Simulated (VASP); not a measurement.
Consider the following.

```xyz
5
Lattice="3.8964 0.0000 0.0000 0.0000 3.8964 0.0000 0.0000 0.0000 3.8964" Properties=species:S:1:pos:R:3 pbc="T T T"
K      0.0000     0.0000     0.0000
Mg     1.9482     1.9482     1.9482
F      1.9482     0.0000     1.9482
F      0.0000     1.9482     1.9482
F      1.9482     1.9482     0.0000
```

Level of theory: LDA (Ceperley-Alder, Perdew-Zunger), VASP's LDA PAW potentials (set 64) (plane waves; VASP 6.6.1). Numerical set-up: 520 eV cut-off, 6×6×6 Γ-centred mesh, tetrahedra with Blöchl corrections, potentials K_sv Mg F.

**Question.** Tabulate the total density of states (states/eV per cell) against energy (eV; zero at the valence-band maximum or, without a gap, the Fermi level).

**Answer.** 
```
E (eV) | DOS (states/eV)
    -9.93 |  0.00
    -9.69 |  0.00
    -9.45 |  0.00
    -9.21 |  0.00
    -8.97 | ################ 6.22
    -8.61 | # 0.52
    -8.37 |  0.00
    -8.13 |  0.00
    -7.89 |  0.00
    -7.65 |  0.00
    -7.41 |  0.00
    -7.17 |  0.00
    -6.93 |  0.00
    -6.69 |  0.00
    -6.45 |  0.00
    -6.09 |  0.00
    -5.85 |  0.00
    -5.61 |  0.00
    -5.37 |  0.00
    -5.13 |  0.00
    -4.89 |  0.00
    -4.65 |  0.00
    -4.41 |  0.00
    -4.17 |  0.05
    -3.93 | # 0.51
    -3.57 | ### 1.17
    -3.33 | ##### 2.15
    -3.09 | ##### 2.15
    -2.85 | #### 1.50
    -2.61 | ### 1.09
    -2.37 | ########## 4.13
    -2.13 | ################ 6.27
    -1.89 | ########## 4.17
    -1.65 | ################## 7.21
    -1.41 | ################ 6.50
    -1.05 | #################### 7.89
    -0.81 | ########### 4.34
    -0.57 | ############################## 12.0
    -0.33 | ################## 7.22
    -0.09 | ######## 3.39
     0.15 |  0.00
     0.39 |  0.00
     0.63 |  0.00
     0.87 |  0.00
     1.11 |  0.00
     1.47 |  0.00
     1.71 |  0.00
     1.95 |  0.00
     2.19 |  0.00
     2.43 |  0.00
     2.67 |  0.00
     2.91 |  0.00
     3.15 |  0.00
     3.39 |  0.00
     3.63 |  0.00
     3.99 |  0.00
     4.23 |  0.00
     4.47 |  0.00
     4.71 |  0.00
     4.95 |  0.00
     5.19 |  0.00
     5.43 |  0.00
     5.67 |  0.00
     5.91 |  0.00
     6.15 |  0.00
     6.51 |  0.00
     6.75 |  0.00
     6.99 |  0.00
     7.23 |  0.00
     7.47 |  0.00
     7.71 |  0.01
     7.95 |  0.06
     8.19 |  0.14
     8.43 |  0.19
     8.67 | # 0.21
     9.03 | # 0.29
     9.27 | # 0.36
     9.51 | # 0.44
     9.75 | # 0.56
     9.99 | ## 0.75
```
The rows are samples at single energies, not averages over each step. The narrow K 3p band near -9 eV, which holds six electrons, falls mostly between rows, so its true height and weight can't be read from the table.

Within 2 eV below the valence-band maximum the largest weight inside VASP's projection spheres is F p.

The compound is KMgF3 in the cubic perovskite structure. It was relaxed first, which changed the volume by -7 %.
